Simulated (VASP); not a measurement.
Calculation: PBE GGA, VASP's PBE PAW potentials (set 64) (plane waves; VASP).

Input for VASP

KPOINTS:
```
Automatic mesh
0
Gamma
1 1 1
0 0 0
```

File POSCAR:
```
Zn36HO35
1.0
  4.9323206973  -8.5430314063   0.0000000000
  4.9323206973   8.5430314063   0.0000000000
  0.0000000000   0.0000000000  10.5847754337
Zn O H
36 35 1
Direct
  0.2222220000   0.1111110000   0.2500000000
  0.1111110000   0.2222220000   0.0000000000
  0.2222220000   0.1111110000   0.7500000000
  0.1111110000   0.2222220000   0.5000000000
  0.2222220000   0.4444440000   0.2500000000
  0.1111110000   0.5555560000   0.0000000000
  0.2222220000   0.4444440000   0.7500000000
  0.1111110000   0.5555560000   0.5000000000
  0.2222220000   0.7777780000   0.2500000000
  0.1111110000   0.8888890000   0.0000000000
  0.2222220000   0.7777780000   0.7500000000
  0.1111110000   0.8888890000   0.5000000000
  0.5555560000   0.1111110000   0.2500000000
  0.4444440000   0.2222220000   0.0000000000
  0.5555560000   0.1111110000   0.7500000000
  0.4399390000   0.2204020000   0.5044640000
  0.5571130000   0.4459570000   0.2461390000
  0.4444440000   0.5555560000   0.0000000000
  0.5555560000   0.4444440000   0.7500000000
  0.4409530000   0.5487960000   0.4999970000
  0.5555560000   0.7777780000   0.2500000000
  0.4444440000   0.8888890000   0.0000000000
  0.5555560000   0.7777780000   0.7500000000
  0.4444440000   0.8888890000   0.5000000000
  0.8888890000   0.1111110000   0.2500000000
  0.7777780000   0.2222220000   0.0000000000
  0.8888890000   0.1111110000   0.7500000000
  0.7777780000   0.2222220000   0.5000000000
  0.8888890000   0.4444440000   0.2500000000
  0.7777780000   0.5555560000   0.0000000000
  0.8888890000   0.4444440000   0.7500000000
  0.7833130000   0.5577550000   0.5017250000
  0.8888890000   0.7777780000   0.2500000000
  0.7777780000   0.8888890000   0.0000000000
  0.8888890000   0.7777780000   0.7500000000
  0.7777780000   0.8888890000   0.5000000000
  0.2222220000   0.1111110000   0.4410000000
  0.1111110000   0.2222220000   0.1910000000
  0.2222220000   0.1111110000   0.9410000000
  0.1111110000   0.2222220000   0.6910000000
  0.2222220000   0.4444440000   0.4410000000
  0.1111110000   0.5555560000   0.1910000000
  0.2222220000   0.4444440000   0.9410000000
  0.1111110000   0.5555560000   0.6910000000
  0.2222220000   0.7777780000   0.4410000000
  0.1111110000   0.8888890000   0.1910000000
  0.2222220000   0.7777780000   0.9410000000
  0.1111110000   0.8888890000   0.6910000000
  0.5555560000   0.1111110000   0.4410000000
  0.4444440000   0.2222220000   0.1910000000
  0.5555560000   0.1111110000   0.9410000000
  0.4444440000   0.2222220000   0.6910000000
  0.4444440000   0.5555560000   0.1910000000
  0.5555560000   0.4444440000   0.9410000000
  0.4444440000   0.5555560000   0.6910000000
  0.5555560000   0.7777780000   0.4410000000
  0.4444440000   0.8888890000   0.1910000000
  0.5555560000   0.7777780000   0.9410000000
  0.4444440000   0.8888890000   0.6910000000
  0.8888890000   0.1111110000   0.4410000000
  0.7777780000   0.2222220000   0.1910000000
  0.8888890000   0.1111110000   0.9410000000
  0.7777780000   0.2222220000   0.6910000000
  0.8888890000   0.4444440000   0.4410000000
  0.7777780000   0.5555560000   0.1910000000
  0.8888890000   0.4444440000   0.9410000000
  0.7777780000   0.5555560000   0.6910000000
  0.8888890000   0.7777780000   0.4410000000
  0.7777780000   0.8888890000   0.1910000000
  0.8888890000   0.7777780000   0.9410000000
  0.7777780000   0.8888890000   0.6910000000
  0.5579820000   0.4449110000   0.4448910000
```

### INCAR
```
# general
SYSTEM  = Zn36HO35
PREC    = Normal
ENCUT   = 400
LREAL   = Auto
LASPH   = T
ISYM    = 0

# electronic loop
EDIFF   = 1E-5
NELM    = 100
NELMIN  = 4
ALGO    = Fast
LMAXMIX = 4

# smearing
ISMEAR  = 0
SIGMA   = 0.05

# functional
GGA     = PE

# spin
ISPIN   = 2
MAGMOM  = 72*0.0139
NUPDOWN = 1

# ions
IBRION  = 2
NSW     = 60
ISIF    = 2
EDIFFG  = -0.03

# output
LWAVE   = T
LCHARG  = F
LORBIT  = 10
```

POTCAR, in this order: Zn O H (PBE.64 set). Program: vasp_gam.

What VASP printed:

File OSZICAR:
```
...
RMM:   5    -0.315552946972E+03    0.29008E-02   -0.13585E-02  1544   0.219E-01    0.189E-01
RMM:   6    -0.315553024887E+03   -0.77915E-04   -0.34549E-03  1547   0.106E-01    0.132E-01
RMM:   7    -0.315552921387E+03    0.10350E-03   -0.87325E-04  1566   0.581E-02    0.452E-02
RMM:   8    -0.315552938647E+03   -0.17260E-04   -0.29473E-04  1591   0.271E-02    0.254E-02
RMM:   9    -0.315552935931E+03    0.27159E-05   -0.51244E-05  1129   0.126E-02
   2 F= -.31555294E+03 E0= -.31555294E+03  d E =-.206496E+00  mag=     1.0000
       N       E                     dE             d eps       ncg     rms          rms(c)
DAV:   1    -0.315552800509E+03    0.13814E-03   -0.76114E-01  1696   0.165E+00    0.186E-01
RMM:   2    -0.315554448846E+03   -0.16483E-02   -0.19367E-02  1544   0.283E-01    0.157E-01
RMM:   3    -0.315554473890E+03   -0.25044E-04   -0.20748E-03  1544   0.985E-02    0.794E-02
RMM:   4    -0.315554427698E+03    0.46191E-04   -0.26019E-04  1538   0.347E-02    0.584E-02
RMM:   5    -0.315554406146E+03    0.21552E-04   -0.10686E-04  1383   0.190E-02    0.148E-02
RMM:   6    -0.315554406833E+03   -0.68631E-06   -0.21114E-05  1010   0.911E-03
   3 F= -.31555441E+03 E0= -.31555441E+03  d E =-.207967E+00  mag=     1.0000
       N       E                     dE             d eps       ncg     rms          rms(c)
DAV:   1    -0.315559121745E+03   -0.47156E-02   -0.57374E+00  1648   0.452E+00    0.427E-01
RMM:   2    -0.315569393562E+03   -0.10272E-01   -0.11201E-01  1544   0.712E-01    0.305E-01
RMM:   3    -0.315570008665E+03   -0.61510E-03   -0.13650E-02  1544   0.253E-01    0.150E-01
RMM:   4    -0.315569955929E+03    0.52736E-04   -0.16787E-03  1575   0.957E-02    0.115E-01
RMM:   5    -0.315569899929E+03    0.55999E-04   -0.45484E-04  1544   0.482E-02    0.415E-02
RMM:   6    -0.315569910491E+03   -0.10562E-04   -0.14120E-04  1438   0.205E-02    0.225E-02
RMM:   7    -0.315569908092E+03    0.23995E-05   -0.30593E-05  1038   0.992E-03
   4 F= -.31556991E+03 E0= -.31556991E+03  d E =-.155013E-01  mag=     1.0000
       N       E                     dE             d eps       ncg     rms          rms(c)
DAV:   1    -0.315568122162E+03    0.17883E-02   -0.27001E+00  1648   0.310E+00    0.291E-01
RMM:   2    -0.315573011183E+03   -0.48890E-02   -0.53185E-02  1544   0.491E-01    0.210E-01
RMM:   3    -0.315573300083E+03   -0.28890E-03   -0.64845E-03  1544   0.174E-01    0.105E-01
RMM:   4    -0.315573272153E+03    0.27930E-04   -0.80097E-04  1577   0.660E-02    0.802E-02
RMM:   5    -0.315573244627E+03    0.27526E-04   -0.22006E-04  1505   0.334E-02    0.293E-02
RMM:   6    -0.315573250035E+03   -0.54079E-05   -0.68550E-05  1296   0.142E-02
   5 F= -.31557325E+03 E0= -.31557325E+03  d E =-.188432E-01  mag=     1.0000
       N       E                     dE             d eps       ncg     rms          rms(c)
DAV:   1    -0.315574333517E+03   -0.10889E-02   -0.22543E+00  1616   0.281E+00    0.238E-01
RMM:   2    -0.315578102520E+03   -0.37690E-02   -0.40765E-02  1544   0.408E-01    0.156E-01
RMM:   3    -0.315578330617E+03   -0.22810E-03   -0.50481E-03  1544   0.149E-01    0.838E-02
RMM:   4    -0.315578308642E+03    0.21975E-04   -0.56331E-04  1542   0.561E-02    0.591E-02
RMM:   5    -0.315578284573E+03    0.24070E-04   -0.15021E-04  1471   0.287E-02    0.256E-02
RMM:   6    -0.315578287926E+03   -0.33533E-05   -0.50728E-05  1197   0.126E-02
   6 F= -.31557829E+03 E0= -.31557829E+03  d E =-.503789E-02  mag=     1.0000
       N       E                     dE             d eps       ncg     rms          rms(c)
DAV:   1    -0.315567811101E+03    0.10473E-01   -0.67028E+00  1580   0.485E+00    0.414E-01
RMM:   2    -0.315579064473E+03   -0.11253E-01   -0.12170E-01  1544   0.704E-01    0.272E-01
RMM:   3    -0.315579747500E+03   -0.68303E-03   -0.15072E-02  1544   0.257E-01    0.146E-01
RMM:   4    -0.315579682885E+03    0.64615E-04   -0.16844E-03  1548   0.974E-02    0.103E-01
RMM:   5    -0.315579611481E+03    0.71404E-04   -0.45084E-04  1541   0.498E-02    0.440E-02
RMM:   6    -0.315579621254E+03   -0.97735E-05   -0.15037E-04  1436   0.217E-02    0.238E-02
RMM:   7    -0.315579616686E+03    0.45685E-05   -0.26693E-05  1018   0.101E-02
   7 F= -.31557962E+03 E0= -.31557962E+03  d E =-.636665E-02  mag=     1.0000
       N       E                     dE             d eps       ncg     rms          rms(c)
DAV:   1    -0.315578682386E+03    0.93887E-03   -0.91263E-01  1616   0.179E+00    0.154E-01
RMM:   2    -0.315580157576E+03   -0.14752E-02   -0.16024E-02  1544   0.255E-01    0.998E-02
RMM:   3    -0.315580248560E+03   -0.90984E-04   -0.19828E-03  1542   0.927E-02    0.509E-02
RMM:   4    -0.315580240869E+03    0.76914E-05   -0.20882E-04  1496   0.337E-02    0.363E-02
RMM:   5    -0.315580231903E+03    0.89661E-05   -0.55900E-05  1265   0.176E-02
   8 F= -.31558023E+03 E0= -.31558023E+03  d E =-.698187E-02  mag=     1.0000
       N       E                     dE             d eps       ncg     rms          rms(c)
DAV:   1    -0.315580436282E+03   -0.19541E-03   -0.26951E+00  1632   0.303E+00    0.207E-01
RMM:   2    -0.315583161709E+03   -0.27254E-02   -0.30673E-02  1544   0.373E-01    0.144E-01
RMM:   3    -0.315583291361E+03   -0.12965E-03   -0.37935E-03  1544   0.134E-01    0.786E-02
RMM:   4    -0.315583261302E+03    0.30058E-04   -0.48520E-04  1547   0.528E-02    0.572E-02
RMM:   5    -0.315583239557E+03    0.21745E-04   -0.14673E-04  1452   0.266E-02    0.175E-02
RMM:   6    -0.315583242112E+03   -0.25541E-05   -0.40676E-05  1149   0.111E-02
   9 F= -.31558324E+03 E0= -.31558324E+03  d E =-.301021E-02  mag=     1.0000
       N       E                     dE             d eps       ncg     rms          rms(c)
DAV:   1    -0.315582808346E+03    0.43121E-03   -0.74493E-01  1680   0.159E+00    0.112E-01
RMM:   2    -0.315583578988E+03   -0.77064E-03   -0.86389E-03  1544   0.198E-01    0.762E-02
RMM:   3    -0.315583618262E+03   -0.39274E-04   -0.10769E-03  1544   0.712E-02    0.414E-02
RMM:   4    -0.315583611575E+03    0.66873E-05   -0.14102E-04  1479   0.284E-02    0.296E-02
RMM:   5    -0.315583606215E+03    0.53591E-05   -0.40763E-05  1169   0.142E-02
  10 F= -.31558361E+03 E0= -.31558361E+03  d E =-.337431E-02  mag=     1.0000
       N       E                     dE             d eps       ncg     rms          rms(c)
DAV:   1    -0.315583072621E+03    0.53895E-03   -0.96911E-01  1584   0.186E+00    0.153E-01
RMM:   2    -0.315584617598E+03   -0.15450E-02   -0.16805E-02  1544   0.269E-01    0.968E-02
RMM:   3    -0.315584712760E+03   -0.95162E-04   -0.21035E-03  1544   0.973E-02    0.514E-02
RMM:   4    -0.315584706677E+03    0.60829E-05   -0.25140E-04  1529   0.367E-02    0.384E-02
RMM:   5    -0.315584697208E+03    0.94691E-05   -0.68806E-05  1326   0.187E-02
  11 F= -.31558470E+03 E0= -.31558470E+03  d E =-.109099E-02  mag=     1.0000
       N       E                     dE             d eps       ncg     rms          rms(c)
DAV:   1    -0.315584384321E+03    0.32236E-03   -0.25246E-01  1664   0.946E-01    0.817E-02
RMM:   2    -0.315584783290E+03   -0.39897E-03   -0.43602E-03  1544   0.137E-01    0.531E-02
RMM:   3    -0.315584809231E+03   -0.25941E-04   -0.55071E-04  1534   0.497E-02    0.265E-02
RMM:   4    -0.315584808479E+03    0.75161E-06   -0.68514E-05  1332   0.190E-02
  12 F= -.31558481E+03 E0= -.31558481E+03  d E =-.120226E-02  mag=     1.0000
       N       E                     dE             d eps       ncg     rms          rms(c)
DAV:   1    -0.315584300046E+03    0.50918E-03   -0.94184E-01  1608   0.183E+00    0.141E-01
RMM:   2    -0.315585611404E+03   -0.13114E-02   -0.14101E-02  1544   0.252E-01    0.971E-02
RMM:   3    -0.315585691129E+03   -0.79725E-04   -0.17706E-03  1544   0.927E-02    0.499E-02
RMM:   4    -0.315585686354E+03    0.47748E-05   -0.21705E-04  1519   0.358E-02    0.400E-02
RMM:   5    -0.315585677935E+03    0.84193E-05   -0.58700E-05  1331   0.175E-02
  13 F= -.31558568E+03 E0= -.31558568E+03  d E =-.869455E-03  mag=     1.0000
```

**OUTCAR**
```
------------------------ aborting loop because EDIFF is reached ----------------------------------------
  FORCE on cell =-STRESS in cart. coord.  units (eV):
  Direction    XX          YY          ZZ          XY          YZ          ZX
  --------------------------------------------------------------------------------------
  Total      -19.0960910    -18.6542823    -20.9154901      0.0046962     -0.0274141     -0.0085633
  in kB      -34.2988932    -33.5053512    -37.5667543      0.0084349     -0.0492391     -0.0153808
  external PRESSURE =     -35.1236662 kB  Pullay stress =       0.0000000 kB
  volume of cell :      892.02
      direct lattice vectors                 reciprocal lattice vectors
     4.932320697 -8.543031406  0.000000000     0.101372159 -0.058527234  0.000000000
     4.932320697  8.543031406  0.000000000     0.101372159  0.058527234  0.000000000
     0.000000000  0.000000000 10.584775434     0.000000000  0.000000000  0.094475316
  FREE ENERGIE OF THE ION-ELECTRON SYSTEM (eV)
  ---------------------------------------------------
  free  energy   TOTEN  =      -315.5856779348 eV

  energy  without entropy=     -315.5856779348  energy(sigma->0) =     -315.58567793

 total charge

# of ion       s       p       d       tot
------------------------------------------
    1        0.447   0.455   9.892  10.794
    2        0.447   0.452   9.890  10.790
    3        0.447   0.449   9.889  10.784
    4        0.447   0.452   9.891  10.790
    5        0.448   0.455   9.892  10.795
    6        0.447   0.452   9.890  10.790
    7        0.447   0.449   9.889  10.784
    8        0.448   0.446   9.885  10.778
    9        0.448   0.455   9.892  10.795
   10        0.447   0.452   9.890  10.789
   11        0.447   0.451   9.890  10.788
   12        0.448   0.446   9.885  10.779
   13        0.448   0.455   9.892  10.795
   14        0.448   0.451   9.890  10.789
   15        0.447   0.449   9.889  10.784
   16        0.469   0.440   9.860  10.769
   17        0.472   0.447   9.871  10.789
   18        0.448   0.452   9.890  10.790
   19        0.447   0.452   9.890  10.789
   20        0.468   0.441   9.859  10.767
   21        0.448   0.455   9.892  10.795
   22        0.447   0.452   9.890  10.790
   23        0.447   0.449   9.889  10.784
   24        0.448   0.445   9.885  10.778
   25        0.448   0.454   9.891  10.793
   26        0.447   0.452   9.890  10.790
   27        0.447   0.453   9.890  10.790
   28        0.447   0.452   9.891  10.790
   29        0.447   0.455   9.892  10.794
   30        0.448   0.452   9.890  10.789
   31        0.447   0.449   9.889  10.784
   32        0.469   0.440   9.860  10.769
   33        0.448   0.455   9.892  10.795
   34        0.447   0.452   9.891  10.790
   35        0.447   0.449   9.889  10.784
   36        0.447   0.452   9.891  10.789
   37        1.578   3.449   0.000   5.027
   38        1.576   3.459   0.000   5.035
   39        1.576   3.456   0.000   5.032
   40        1.576   3.457   0.000   5.033
   41        1.578   3.449   0.000   5.026
   42        1.576   3.458   0.000   5.034
   43        1.576   3.456   0.000   5.032
   44        1.576   3.454   0.000   5.031
   45        1.577   3.454   0.000   5.031
   46        1.576   3.458   0.000   5.033
   47        1.576   3.457   0.000   5.033
   48        1.576   3.454   0.000   5.031
   49        1.578   3.448   0.000   5.026
   50        1.576   3.456   0.000   5.033
   51        1.576   3.456   0.000   5.032
   52        1.576   3.453   0.000   5.029
   53        1.576   3.456   0.000   5.033
   54        1.577   3.453   0.000   5.030
   55        1.576   3.453   0.000   5.029
   56        1.578   3.448   0.000   5.026
   57        1.576   3.458   0.000   5.034
   58        1.576   3.456   0.000   5.032
   59        1.576   3.455   0.000   5.031
   60        1.576   3.456   0.000   5.032
   61        1.576   3.459   0.000   5.035
   62        1.576   3.458   0.000   5.034
   63        1.576   3.457   0.000   5.033
   64        1.578   3.448   0.000   5.026
   65        1.576   3.456   0.000   5.033
   66        1.576   3.456   0.000   5.032
   67        1.576   3.453   0.000   5.029
   68        1.578   3.449   0.000   5.027
   69        1.576   3.459   0.000   5.035
   70        1.576   3.456   0.000   5.032
   71        1.576   3.457   0.000   5.033
   72        0.497   0.006   0.000   0.503
--------------------------------------------------
tot         71.861 137.136 355.927 564.924

 magnetization (x)

# of ion       s       p       d       tot
------------------------------------------
    1        0.009   0.000  -0.001   0.009
    2        0.009   0.000  -0.001   0.009
    3        0.008   0.000  -0.001   0.008
    4        0.009   0.000  -0.001   0.009
    5        0.009   0.000  -0.001   0.009
    6        0.009   0.000  -0.001   0.009
    7        0.008   0.000  -0.001   0.008
    8        0.007   0.000  -0.001   0.006
    9        0.010   0.000  -0.001   0.010
...
```
(Selected blocks of OUTCAR.)

CONTCAR:
```
Zn36HO35
   1.00000000000000
     4.9323206972999998   -8.5430314063000008    0.0000000000000000
     4.9323206972999998    8.5430314063000008    0.0000000000000000
     0.0000000000000000    0.0000000000000000   10.5847754337000008
  Zn              O               H
    36    35     1
Direct
     0.2201002045247224    0.1102924940830541    0.2496894866457285
     0.1108332588969748    0.2221487885481934    0.0000500785899764
     0.2217274114327085    0.1109283011092363    0.7513779066995033
     0.1092956855476653    0.2213142915689692    0.5021716918499040
     0.2199997257778510    0.4431750397917973    0.2496821156284365
     0.1114827220455179    0.5560666109417995    0.0001715229907966
     0.2219316686378107    0.4442241032249397    0.7510338742946875
     0.1116856551478066    0.5554480615382977    0.5007329941200388
     0.2221987871489425    0.7777338717741772    0.2506835640721057
     0.1114107681882670    0.8886679501151292    0.0003129761903615
     0.2222314945726516    0.7777720018223775    0.7507707688836351
     0.1112502366682921    0.8889627884585359    0.5008041637867516
     0.5567250405422522    0.1101392590093936    0.2497179075882590
     0.4437450932443676    0.2206362532355521    0.0013021463446876
     0.5557228521255315    0.1107459827189901    0.7514060797671180
     0.4407477709224775    0.2147476352497490    0.5026271185905156
     0.5556283811415187    0.4445524315144320    0.2379099164601556
     0.4436307835516250    0.5564448086176577    0.0012777569112066
     0.5556557493086185    0.4444620170291783    0.7549238945598363
     0.4419570540257967    0.5578345466533904    0.5018348870942206
     0.5566726011601402    0.7798551467581082    0.2496390054072402
     0.4440542272229289    0.8886176345778952    0.0003346635101198
     0.5555319179461061    0.7778859817206027    0.7511059347276262
     0.4442051143099429    0.8882838940206763    0.5008710086741697
     0.8887301313695511    0.1109169709856091    0.2496253797399480
     0.7778312929932273    0.2220040446791096    0.0001753093295503
     0.8888081645683109    0.1110396476931722    0.7512493080282782
     0.7785332575130935    0.2213631561733543    0.5022630690552314
     0.8900799214822840    0.4433128519933404    0.2496227743239918
     0.7795430858214849    0.5564233716729182    0.0013198235478563
     0.8892882674179102    0.4441925562610252    0.7513530776052804
     0.7855773652201722    0.5592777494082550    0.5025771889250035
     0.8899503075378884    0.7800287753252101    0.2495593759095987
     0.7776968379834617    0.8890444848754374    0.0000072900743190
     0.8892100860911685    0.7782885885040678    0.7513580979887664
     0.7784150462344135    0.8902058575171546    0.5021496316828024
     0.2241286110885497    0.1133238423648537    0.4400907372851298
     0.1109844255334199    0.2221691915605073    0.1898786585159333
     0.2230586739135700    0.1114550277336707    0.9405425619957588
     0.1113050078681690    0.2222844396855408    0.6905729041845937
     0.2244451471931760    0.4440501170798878    0.4400444227318101
     0.1113547734691952    0.5558386978176604    0.1902681691291158
     0.2230883338646051    0.4449650974754225    0.9402670673683391
     0.1110396896247317    0.5552831783584806    0.6894953725927867
     0.2221380492689437    0.7776637125669440    0.4402782468303117
     0.1113489067789189    0.8888998663374995    0.1904179270435279
     0.2223014382994222    0.7778087544454558    0.9397388724546206
     0.1110127075536042    0.8891049354655924    0.6895631836848843
     0.5556860960708028    0.1130140262311301    0.4401566145138838
     0.4448970460036078    0.2230662590205853    0.1938928015184527
     0.5550502426833269    0.1113037297282491    0.9405387089179182
     0.4456433609446340    0.2245028798714033    0.6884624452753483
     0.4447677273803834    0.5551603761220056    0.1937654516412359
     0.5556760600616911    0.4445504972783612    0.9438581153955951
     0.4456583951055050    0.5542533705314965    0.6879939127663475
     0.5555678082061978    0.7753011551421823    0.4400412534674096
     0.4442190877635845    0.8887998100283413    0.1903934277564047
     0.5549584850797952    0.7769011422596179    0.9403032129315907
     0.4447039139274807    0.8889888390151471    0.6895604176068564
     0.8885836608937302    0.1108374428284684    0.4395334153732728
     0.7776960837124086    0.2222150991664946    0.1900385568726945
     0.8888424375747261    0.1110356503251315    0.9402935929478479
     0.7775248857134719    0.2223736919165444    0.6906816490303411
     0.8870088352080451    0.4440635760241407    0.4400463341834427
     0.7770873919655507    0.5551827375273519    0.1939063572535372
     0.8886762125424972    0.4448974711967936    0.9405213045352763
     0.7756062787510515    0.5543791841970517    0.6883557005852650
     0.8868321100239399    0.7758270524336340    0.4399648879157124
     0.7776278367320656    0.8887220792272991    0.1898467432535391
     0.8886387549128302    0.7770316509455281    0.9405111910778675
     0.7775097378535544    0.8884169970257818    0.6906009833829293
     0.5547658181093409    0.4448894718949563    0.4460990083827958
```

At this cut-off the stress carries a Pulay error, which pulls relaxed volumes low. The supercell is sampled at Γ alone, which is coarse: total energies, pressure and levels can be off, energies of defects by several tenths of an eV.

The cell is a supercell with a defect, built from ZnO (wurtzite): H_O.
